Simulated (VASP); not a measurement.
OSZICAR of a VASP run on LiF (space group Fm-3m):

**OSZICAR**
```
       N       E                     dE             d eps       ncg     rms          rms(c)
DAV:   1     0.241781807249E+02    0.24178E+02   -0.50980E+03   385   0.923E+02
DAV:   2    -0.937244423365E+01   -0.33551E+02   -0.33263E+02   397   0.181E+02
DAV:   3    -0.101843932164E+02   -0.81195E+00   -0.81038E+00   436   0.262E+01
DAV:   4    -0.101960286681E+02   -0.11635E-01   -0.11631E-01   493   0.306E+00
DAV:   5    -0.101961639245E+02   -0.13526E-03   -0.13520E-03   499   0.214E-01    0.438E+00
DAV:   6    -0.969768071953E+01    0.49848E+00   -0.24887E+00   371   0.120E+01    0.149E+00
DAV:   7    -0.970236358510E+01   -0.46829E-02   -0.20624E-02   482   0.159E+00    0.909E-01
DAV:   8    -0.970947718704E+01   -0.71136E-02   -0.16696E-02   466   0.169E+00    0.984E-02
DAV:   9    -0.970958799347E+01   -0.11081E-03   -0.10395E-03   394   0.337E-01    0.415E-02
DAV:  10    -0.970966222038E+01   -0.74227E-04   -0.14513E-04   395   0.116E-01    0.942E-03
DAV:  11    -0.970966103108E+01    0.11893E-05   -0.46200E-06   471   0.254E-02    0.120E-03
DAV:  12    -0.970966101635E+01    0.14733E-07   -0.46501E-07   367   0.743E-03
   1 F= -.97096610E+01 E0= -.97096610E+01  d E =-.123356E-13
```

### Question
Which electronic solver shows in the log?

### Answer
It is blocked Davidson (ALGO = Normal, or the opening steps of other solvers). The INCAR had ALGO = Normal.

### Question
Can the final energy be trusted as converged?

### Answer
Only as far as self-consistency goes: the last energy change is well below EDIFF. The log doesn't show convergence with the plane-wave cutoff or k-mesh, and the 400 eV used here is low for fluorine and for lithium with its 1s electrons in the valence. The run had EDIFF = 1E-6, NELM = 100 (PBE GGA, plane waves, VASP's PBE PAW potentials (set 64)).

The structure is a typed LiF crystal (Fm-3m). The cell was not relaxed at this level.
